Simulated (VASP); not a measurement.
Input:

```xyz
3
Lattice="3.2183 -5.5743 0.0000 3.2183 5.5743 0.0000 0.0000 0.0000 4.9404" Properties=species:S:1:pos:R:3 pbc="T T T"
Se     0.4851     0.8403     3.2936
Se     5.4663     0.0000     0.0000
Se     0.4851    -0.8403     1.6468
```

Computed with RPBE GGA, VASP's PBE PAW potentials (set 64) (plane waves; VASP 6.6.1). Settings: 520 eV cut-off, 4×4×5 Γ-centred mesh, Gaussian smearing of 0.050 eV, potentials Se.

Without a dispersion term in the relaxation, distances and binding between the weakly bound layers, chains or molecules are unreliable, and so is what depends on them.

Problem. The ions and cell shape at fixed volume are relaxed. Which structure does the run end with?

Solution. 
```xyz
3
Lattice="3.1973 -5.5379 0.0000 3.1973 5.5379 0.0000 0.0000 0.0000 5.0055" Properties=species:S:1:pos:R:3 pbc="T T T"
Se     3.6864    -4.6908     3.3370
Se     5.4165     0.0000     0.0000
Se     3.6864     4.6908     1.6685
```
Space group P3_121 (152), at a tolerance of 0.03 Å.

Problem. How much energy does the relaxation gain?

Solution. The energy (σ→0) changes by -4.0 meV/atom, in 5 ionic steps.

The compound is Se in the trig structure. This cell is one point of a volume scan, at 0.97 of a reference volume that is itself far too large: with a near 6.4 Å, the chains stand much farther apart than in real trigonal selenium, so this is a cell of nearly separate chains, not the real crystal under slight compression. Symmetry was kept, so distortions that lower it aren't found.
